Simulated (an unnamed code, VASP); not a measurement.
## SnSe: VASP beside the unnamed code

Aim: how closely do two programs agree when they are given the same cell, functional and k mesh? The cell is generated by rule, not measured, and may not be a known phase. The cell is taken from a series of runs on this material, whose earlier steps may have relaxed, scaled, displaced or heated it; both programs get it as it stands.

Calculated with the unnamed code; plane waves, with VASP 6.6.1 beside it; single point at PBEsol.

The structure was built from a prototype and need not be the compound's stable phase.

### 1. The starting structure

The structure is tetragonal, space group I-42m (No. 121). The conventional cell has a = 6.659 Å, b = 6.659 Å, c = 13.319 Å, α = 90.00°, β = 90.00°, γ = 90.00°. Sn has 4 Se at 2.86 to 2.91 Å nearest. Nearest to Se lie 4 Sn at 2.88 Å. Nearest to Se lie 4 Sn at 2.86 to 2.91 Å. Farther neighbours and most contacts between anions are not listed.

As a file:

```cif
data_structure
_symmetry_space_group_name_H-M 'I-42m'
_symmetry_Int_Tables_number 121
_cell_length_a 6.6593
_cell_length_b 6.6593
_cell_length_c 13.3185
_cell_angle_alpha 90.000
_cell_angle_beta 90.000
_cell_angle_gamma 90.000
_cell_volume 590.62
loop_
_atom_site_label
_atom_site_type_symbol
_atom_site_symmetry_multiplicity
_atom_site_Wyckoff_symbol
_atom_site_fract_x
_atom_site_fract_y
_atom_site_fract_z
_atom_site_occupancy
Sn1 Sn 8 i 0.75223 0.75223 0.37500 1
Se1 Se 4 c 0.50000 0.00000 0.50000 1
Se2 Se 4 e 0.00000 0.00000 0.75601 1
```

### 2. VASP: single point, PBEsol

A single point gives forces, pressure and levels at one fixed geometry, so differences don't come from the geometry; what else differs is listed under the comparison.

Lines of VASP's logs that name or quote its potential files are left out.

Input file INCAR:

```
SYSTEM = SnSe
PREC = Accurate
ENCUT = 500
EDIFF = 1E-06
NELM = 120
ISMEAR = 1
SIGMA = 0.15
LREAL = .FALSE.
ALGO = Normal
GGA = PS
NBANDS = 49
LORBIT = 11
LWAVE = .FALSE.
LCHARG = .FALSE.
ISIF = 2
LASPH = .TRUE.
GGA_COMPAT = .FALSE.
KPAR = 2
```

Input file POSCAR:

```
SnSe
1.0
    0.0000000000      0.0000000000     -6.6592634289
    6.6592634289      0.0000000000      0.0000000000
    3.3296317145     -6.6592634289     -3.3296317145
Sn Se
4 4
Direct
    0.5022251163      0.4977748837      0.0000000000
    0.9977748837      0.0022251163      0.0000000000
    0.2522251163      0.7522251163      0.5000000000
    0.7477748837      0.2477748837      0.5000000000
    0.6250000000      0.6250000000      0.2500000000
    0.1250000000      0.1250000000      0.2500000000
    0.3689933297      0.8689933297      0.7620133406
    0.8810066703      0.3810066703      0.7379866594
```

Input file KPOINTS:

```
Automatic mesh
0
Gamma
6 6 6
0 0 0
```

PAW data sets: Sn_d and Se (PBE family, release 64).

The run is started by

```sh
$ mpirun -np 2 vasp_std
```

Numbers of over 12 decimals in the logs are rounded to 6 here.

Log:

```text
[banner, memory and clock lines left out]
running    2 mpi-ranks, on    1 nodes
 distrk:  each k-point on    1 cores,    2 groups
 distr:  one band on    1 cores,    1 groups

 POSCAR found type information on POSCAR SnSe
 POSCAR found :  2 types and       8 ions
|                                                                             |
|               ----> ADVICE to this user running VASP <----                  |
|                                                                             |
|     You enforced a specific xc type in the INCAR file but a different       |
|     [... a line on the potential file left out ...]
|     I HOPE YOU KNOW WHAT YOU ARE DOING!                                     |
|                                                                             |

 LDA part: xc-table for (Slater+PW92), standard interpolation
 POSCAR, INCAR and KPOINTS ok, starting setup
 FFT: planning ... GRIDC
 FFT: planning ... GRID_SOFT
 FFT: planning ... GRID
 WAVECAR not read
 entering main loop
       N       E                     dE             d eps       ncg     rms          rms(c)
DAV:   1     0.804169067284E+03    0.80417E+03   -0.35271E+04  3005   0.180E+03
DAV:   2     0.101552609412E+03   -0.70262E+03   -0.68343E+03  2980   0.504E+02
DAV:   3    -0.246556233042E+02   -0.12621E+03   -0.12028E+03  3541   0.190E+02
DAV:   4    -0.341103459268E+02   -0.94547E+01   -0.92202E+01  3424   0.509E+01
DAV:   5    -0.344564151513E+02   -0.34607E+00   -0.34487E+00  4082   0.990E+00    0.681E+00
DAV:   6    -0.332921921221E+02    0.11642E+01   -0.25048E+00  3923   0.640E+00    0.429E+00
DAV:   7    -0.332834447790E+02    0.87473E-02   -0.59426E-01  3750   0.208E+00    0.196E+00
DAV:   8    -0.332821066642E+02    0.13381E-02   -0.71801E-02  4078   0.157E+00    0.355E-01
DAV:   9    -0.332798860058E+02    0.22207E-02   -0.21952E-02  3758   0.686E-01    0.122E-01
DAV:  10    -0.332807431613E+02   -0.85716E-03   -0.23169E-03  3487   0.200E-01    0.537E-02
DAV:  11    -0.332810211748E+02   -0.27801E-03   -0.56213E-04  3328   0.872E-02    0.148E-02
DAV:  12    -0.332810571638E+02   -0.35989E-04   -0.15877E-04  3998   0.434E-02    0.126E-02
DAV:  13    -0.332810532615E+02    0.39023E-05   -0.51157E-05  4000   0.374E-02    0.422E-03
DAV:  14    -0.332810537726E+02   -0.51113E-06   -0.58649E-06  2696   0.123E-02
   1 F= -.33281054E+02 E0= -.33281686E+02  d E =0.189705E-02
```

OUTCAR, selected parts (step 2):

```text
ion  position               nearest neighbor table
   1  0.502  0.498  0.000-   7 2.86   6 2.88   5 2.88   8 2.91
   2  0.998  0.002  0.000-   7 2.86   5 2.88   6 2.88   8 2.91
   3  0.252  0.752  0.500-   8 2.86   6 2.88   5 2.88   7 2.91
   4  0.748  0.248  0.500-   8 2.86   6 2.88   5 2.88   7 2.91
   5  0.625  0.625  0.250-   2 2.88   4 2.88   3 2.88   1 2.88
   6  0.125  0.125  0.250-   1 2.88   4 2.88   3 2.88   2 2.88
   7  0.369  0.869  0.762-   1 2.86   2 2.86   4 2.91   3 2.91
   8  0.881  0.381  0.738-   3 2.86   4 2.86   2 2.91   1 2.91

  LATTYP: Found a body centered tetragonal cell.
 ALAT       =     6.6592634289
 C/A-ratio  =     2.0000000000

 Subroutine GETGRP returns: Found  8 space group operations
 (whereof  2 operations were pure point group operations)

The static configuration has the point symmetry C_1h.
 The point group associated with its full space group is D_2d.

 Found     30 irreducible k-points:

   k-points           NKPTS =     30   k-points in BZ     NKDIM =     30   number of bands    NBANDS=     49

   dimension x,y,z NGX =    50 NGY =   50 NGZ =   60
   dimension x,y,z NGXF=   100 NGYF=  100 NGZF=  120

   ENCUT  =  500.0 eV  36.75 Ry    6.06 a.u.  12.14 12.14 14.87*2*pi/ulx,y,z

   NELECT =      80.0000    total number of electrons

 k-points in reciprocal lattice and weights: Automatic mesh
   0.00000000  0.00000000  0.00000000       0.005
   0.16666667  0.00000000  0.00000000       0.037
   0.33333333  0.00000000  0.00000000       0.037
   0.50000000  0.00000000  0.00000000       0.019
   0.16666667  0.16666667  0.00000000       0.037
   0.33333333  0.16666667  0.00000000       0.074
   0.50000000  0.16666667  0.00000000       0.074
  -0.33333333  0.16666667 -0.00000000       0.074
  -0.16666667  0.16666667  0.00000000       0.019
[...]
-0.16666667 -0.16666667  0.33333333       0.019
   0.00000000  0.00000000  0.50000000       0.005

 average (electrostatic) potential at core
       1-103.9793       2-103.9793       3-103.9793       4-103.9793       5 -55.1061
       6 -55.1061       7 -55.1021       8 -55.1021

 E-fermi :   3.1008

 k-point     1 :       0.0000    0.0000    0.0000
  band No.  band energies     occupation
    ...
     35       0.7407      2.00000
     36       0.7407      2.00000
     37       0.7416      2.00000
     38       2.4590      2.00000
     39       2.9947      1.92486
     40       3.1939      0.14212
     41       3.1939      0.14212
     42       4.5526     -0.00000
     43       4.5681     -0.00000
     44       4.5681     -0.00000
    ...

 k-point     2 :       0.1667    0.0000    0.0000
  band No.  band energies     occupation
    ...
     36       0.6545      2.00000
     37       0.9871      2.00000
     38       2.6293      2.00008
     39       2.8760      2.05540
     40       2.9632      2.02871
     41       3.2690     -0.06712
     42       4.3739     -0.00000
     43       4.4602     -0.00000
     44       4.6576     -0.00000
     45       4.7254     -0.00000
    ...

 k-point     3 :       0.3333    0.0000    0.0000
  band No.  band energies     occupation
    ...
     36       0.4371      2.00000
     37       1.4959      2.00000
     38       2.5133      2.00000
     39       2.5294      2.00000
     40       2.8825      2.05915
     41       4.0009     -0.00000
     42       4.1140     -0.00000
     43       4.1902     -0.00000
     44       4.8651     -0.00000
     45       5.1562     -0.00000
    ...

  Total       -0.0882619     -0.0264265     -0.0882619      0.0000000     -0.0000000     -0.0000000
  in kB       -0.4788565     -0.1433744     -0.4788565      0.0000000     -0.0000000     -0.0000000
  external PRESSURE =      -0.3670291 kB  Pullay stress =       0.0000000 kB

  energy-cutoff  :      500.00
  volume of cell :      295.31
      direct lattice vectors                 reciprocal lattice vectors
     0.000000000  0.000000000 -6.659263429     0.000000000  0.075083379 -0.150166758
     6.659263429  0.000000000  0.000000000     0.150166758  0.075083379  0.000000000
     3.329631715 -6.659263429 -3.329631715     0.000000000 -0.150166758  0.000000000

 POSITION                                       TOTAL-FORCE (eV/Angst)
 -----------------------------------------------------------------------------------
      3.31481      0.00000     -3.34445        -0.018822     -0.004233     -0.018822
      0.01482      0.00000     -6.64445         0.018822     -0.004233      0.018822
      6.67408     -3.32963     -3.34445         0.018822      0.004233     -0.018822
      3.31481     -3.32963     -6.64445        -0.018822      0.004233      0.018822
      4.99445     -1.66482     -4.99445         0.000000      0.000000      0.000000
      1.66482     -1.66482     -1.66482         0.000000      0.000000      0.000000
      8.32408     -5.07445     -4.99445         0.000000     -0.053107     -0.000000
      4.99445     -4.91445     -8.32408        -0.000000      0.053107      0.000000
 -----------------------------------------------------------------------------------
    total drift:                                0.000000      0.000000     -0.000000

  FREE ENERGIE OF THE ION-ELECTRON SYSTEM (eV)
  ---------------------------------------------------
  free  energy   TOTEN  =       -33.2810537726 eV

  energy  without entropy=      -33.2829508273  energy(sigma->0) =      -33.28168612

 total charge
# of ion       s       p       d       tot
------------------------------------------
    1        1.398   0.694   9.974  12.066
    2        1.398   0.694   9.974  12.066
    3        1.398   0.694   9.974  12.066
    4        1.398   0.694   9.974  12.066
    5        1.491   2.282   0.019   3.791
    6        1.491   2.282   0.019   3.791
    7        1.491   2.282   0.019   3.792
    8        1.491   2.282   0.019   3.792
--------------------------------------------------
tot         11.554  11.904  39.973  63.431

[... 3 further parts left out ...]
```

The run ends at a pressure of -0.04 GPa, with forces up to 0.053 eV/Å.

### 3. The unnamed code: single point, PBEsol

The unnamed code runs on its default PAW (the set named soft_2) files.

The same cell, functional, mesh and smearing now go to the unnamed code, which takes its cutoff from its data sets.

Input file input.yaml:

```yaml
crystal:
  lattice:
    - [0.0, 0.0, -6.6592634289]
    - [6.6592634289, 0.0, 0.0]
    - [3.3296317145, -6.6592634289, -3.3296317145]
  atoms:
    - { symbol: Sn, position: [0.5022251163, 0.4977748837, 0.0] }
    - { symbol: Sn, position: [-0.0022251163, 0.0022251163, 0.0] }
    - { symbol: Sn, position: [0.2522251163, 0.7522251163, 0.5] }
    - { symbol: Sn, position: [0.7477748837, 0.2477748837, 0.5] }
    - { symbol: Se, position: [0.625, 0.625, 0.25] }
    - { symbol: Se, position: [0.125, 0.125, 0.25] }
    - { symbol: Se, position: [0.3689933297, 0.8689933297, 0.7620133406] }
    - { symbol: Se, position: [0.8810066703, 0.3810066703, 0.7379866594] }
kpoints:
  mp_grid: { grid: [6, 6, 6] }
hamiltonian:
  xc: pbesol
scf:
  occupations: { method: methfessel_paxton, width: 0.15 }
output:
  forces: true
  stress: true
  eigenvalues: true
```

The run is started by

```sh
$ dft run input.yaml --threads 4 --pin off --max-ram 7168MiB --backend cpu --events-out ev --progress --plain --runs-dir out
```

Log:

```text
Engine: dft, aarch64-unknown-linux-gnu
Pseudopotentials: kind: paw
Pseudopotential: Sn, paw, valence charge 14, recommended cutoff 420 eV (normal), Sn.paw
Pseudopotential: Se, paw, valence charge 16, recommended cutoff 420 eV (normal), Se.paw
Functional definition: PBEsol
  exchange = pbesol_x
  correlation = pbesol_c
Crystal: 8 atoms, lattice volume = 295.310 Å³
Basis set: ecut = 420 eV, 5783 PW (Γ), exchange–correlation on 90×90×120 points (8 copies of the dense FFT grid, shifted against one another)
Bands: 72, of which v1, the nominal top of the filled ones, is band 60 counted from 1 (59 counted from 0)
Symmetry: 8 space group operations
Space group: I-42m (ITA 121), of the structure as read, at distance tolerance 6.7e-5 Å
k-points: 30 of 216 (time reversal used)
Non-local potential: Sn, projectors of the file, l = 0: 2, l = 1: 2, l = 2: 2, l = 3: 2
Non-local potential: Se, projectors of the file, l = 0: 2, l = 1: 2, l = 2: 3, l = 3: 1
PAW form: soft (Blöchl's): semilocal exchange-correlation on the pseudo side does not see the compensation charge
PAW frozen core: Sn, regenerated for the run's functional, and the local potential with it (the file was generated under x = pbe(κ = 0.804, μ = 0.219515), c = pbe(β = 0.066725))
PAW frozen core: Se, regenerated for the run's functional, and the local potential with it (the file was generated under x = pbe(κ = 0.804, μ = 0.219515), c = pbe(β = 0.066725))
PAW one-centre angular grid: Sn, 590 points (default); XC on 64 Gauss nodes
PAW one-centre angular grid: Se, 590 points (default); XC on 64 Gauss nodes
Initial density: superposition of atomic densities (neutral atoms: chi_scale 0, normalization atom), corrected by the library's trained network
Initial wavefunctions: pseudopotential atomic-orbital guess
Functional: x = pbesol(κ = 0.804, μ = 0.123457), c = pbesol(β = 0.046)
SCF iter   1: F=—  HF=-45496.789878 eV  |F-HF|=—  |Δ(HF+E_count)|=         —  Δρ=1.43e-3  dr2=4.12e-3  ethr=1.77e-3  ⟨swp⟩=6.1  Hψ=7804  notcnv=0
preconditioner: auto → LDOS  [metal: Δε(μ)=0.078 eV  Ē_g=7.960 eV  σ=0.150 eV  W_gap=0.42  n_scr=68 (ndim 8)  ℏωp=13.7 eV  f_vac=0.183  D(μ)=1.46/eV (n_scr^D=2)  β→1.0]
SCF iter   2: F=—  HF=-45496.787362 eV  |F-HF|=—  |Δ(HF+E_count)|=   2.52e-3  S|Δr|=    0.00e0  Δρ=5.24e-4  dr2=7.65e-4  ethr=3.44e-6  ⟨swp⟩=2.0  Hψ=4309  notcnv=0
preconditioner: auto → none  [metal: Δε(μ)=0.076 eV  Ē_g=7.957 eV  σ=0.150 eV  W_gap=0.41  n_scr=68 (ndim 8)  ℏωp=13.7 eV  f_vac=0.187  D(μ)=1.43/eV (n_scr^D=0)  β→0.5]
SCF iter   3: F=—  HF=-45496.786504 eV  |F-HF|=—  |Δ(HF+E_count)|=   8.58e-4  S|Δr|=    0.00e0  Δρ=1.98e-4  dr2=9.69e-5  ethr=6.37e-7  ⟨swp⟩=2.0  Hψ=3801  notcnv=0
SCF iter   4: F=—  HF=-45496.786585 eV  |F-HF|=—  |Δ(HF+E_count)|=   8.15e-5  S|Δr|=    0.00e0  Δρ=7.06e-5  dr2=3.57e-5  ethr=8.08e-8  ⟨swp⟩=2.0  Hψ=3214  notcnv=0
SCF iter   5: F=—  HF=-45496.786606 eV  |F-HF|=—  |Δ(HF+E_count)|=   2.04e-5  S|Δr|=    0.00e0  Δρ=4.28e-5  dr2=9.79e-6  ethr=2.97e-8  ⟨swp⟩=2.0  Hψ=2616  notcnv=0
SCF iter   6: F=—  HF=-45496.786604 eV  |F-HF|=—  |Δ(HF+E_count)|=   1.86e-6  S|Δr|=    0.00e0  Δρ=1.92e-5  dr2=1.14e-6  ethr=8.16e-9  ⟨swp⟩=3.0  Hψ=3344  notcnv=0
SCF iter   7: F=—  HF=-45496.786604 eV  |F-HF|=—  |Δ(HF+E_count)|=   2.37e-7  S|Δr|=    0.00e0  Δρ=1.11e-5  dr2=6.65e-7  ethr=9.53e-10  ⟨swp⟩=2.0  Hψ=3216  notcnv=0
SCF iter   8: F=-45496.786604 eV  HF=-45496.786604 eV  |F-HF|=6.24e-8  |Δ(HF+E_count)|=   9.65e-8  S|Δr|=    0.00e0  Δρ=4.10e-6  dr2=7.81e-8  ethr=8.33e-11  ⟨swp⟩=8.1  Hψ=9797  notcnv=0
SCF 1 converged in 8 iterations: F = -45496.786604 eV  dr2 = 7.81e-8
  greatest PAW one-centre occupation: 1.000 electrons in one spin orbital (limit 2), on the Se atom at site 6 (counted from 0), in its partial waves of l = 2
SCF converged after 8 iterations
Stability not checked: this state was not tested for a lower state beside it, because cold or Methfessel-Paxton smearing, or corrected tetrahedra, fill the levels in a way that the test cannot read (fill_not_monotonic; see scf.lower_state_search)
Free energy (F): -45496.786604 eV
Harris-Foulkes:  -45496.786604 eV  (|F-HF|=6.24e-8)
Internal energy: -45496.788513 eV  (E = F + TS)
E sigma→0 (E₀):  -45496.787081 eV
Entropy (-TS):   0.001909 eV (0.239 meV/atom)
Fermi energy:    5.677844 eV
--- Per-component energies (eV) ---
  E_band       = -2315.213482
  E_kinetic    = 1212.478099
  E_local      = -16381.271393  (includes V_loc(G=0)·N_el)
  E_nonlocal   = -2495.628373
  E_hartree    = 8323.313778
  E_xc         = -1930.564667
  E_vxc        = -778.056188  (∫ρ·V_xc dr)
  E_paw        = -23714.103273  (= ΣΔE_a)
  E_vpaw       = -519.365155  (= ΣTr[D̂ρ^β])
  E_aug_tail   = -0.002318  (compensation charges beyond the density's cutoff)
  E_ewald      = -10516.183526
  E_core_change = 5.173161  (= ΣΔE_core)
  E_smearing   = 0.001909  (= −TS)
  E_closure    = -0.000000  (closes the sum)
  Σ components = -45496.786604   (vs F -45496.786604, Δ=0.00e0)
--- Forces (eV/Å), atoms counted from 1 ---
  atom   1  Sn    -0.01748297    -0.00436627    -0.01748297
  atom   2  Sn     0.01748297    -0.00436627     0.01748297
  atom   3  Sn     0.01748297     0.00436627    -0.01748297
  atom   4  Sn    -0.01748297     0.00436627     0.01748297
  atom   5  Se    -0.00000000     0.00000000    -0.00000000
  atom   6  Se    -0.00000000     0.00000000    -0.00000000
  atom   7  Se     0.00000000    -0.05601679    -0.00000000
  atom   8  Se    -0.00000000     0.05601679     0.00000000
  max |Σ_I F_I| component: 3.53e-17 eV/Å
--- Stress (GPa, compression-positive) ---
       -0.060035      -0.000000       0.000000
       -0.000000      -0.026298       0.000000
        0.000000       0.000000      -0.060035
  P = ⅓ Tr σ = -0.0488 GPa (-0.488 kbar)
--- Band table (eV; the first three rows and the last of 30) ---
  k-point 0: bands = [... 56 lower, 3.3183, 5.0360, 5.5734, 5.7691, 5.7691, 7.1330, 7.1485, 7.1485, ... 8 higher]
  k-point 1: bands = [... 56 lower, 3.5716, 5.0244, 5.5782, 5.5782, 5.6279, 6.5300, 6.5372, 6.9096, ... 8 higher]
  k-point 2: bands = [... 56 lower, 4.1178, 4.9364, 5.2144, 5.2144, 5.7532, 5.8396, 5.8823, 6.4621, ... 8 higher]
  k-point 29: bands = [... 56 lower, 3.8854, 3.8878, 4.4593, 4.4605, 7.6885, 7.7161, 7.8203, 7.8792, ... 8 higher]
```

It took 12 s on 4 threads of Arm Neoverse V2, shared host.

The run ends at a pressure of -0.05 GPa, with forces up to 0.056 eV/Å.

### 4. Differences

Known differences besides the potentials themselves: the data sets differ in valence electrons: 120 a cell in the unnamed code, 80 in VASP; the data sets hold 120 valence electrons in the unnamed code (default PAW (the set named soft_2) files) and 80 in VASP; the cutoff is 420 eV in the unnamed code and 500 eV in VASP; the unnamed code makes its cores anew for this functional, VASP keeps those of its PBE data sets. Total energies have different zeros and are not compared.

The two programs side by side:

| quantity | unnamed code | VASP | difference |
| --- | --- | --- | --- |
| pressure (GPa) | -0.05 | -0.04 | -0.01 |

At this near-relaxed geometry the largest component of a force difference is 3 meV/Å.

[end of part 1 of 2]

[Lines on the potential files, build, host, timing and source positions are cut from VASP's logs without a mark.]

[Logs are printed without paths, hosts, clocks, repeated set-up lines and the standing remarks that a program may print on its own settings, such as how far it seeks lower states.]

[Hosts, paths, dates, database ids (printed as entryN), source tags and the programs' standing remarks are cut or masked in the printed files.]
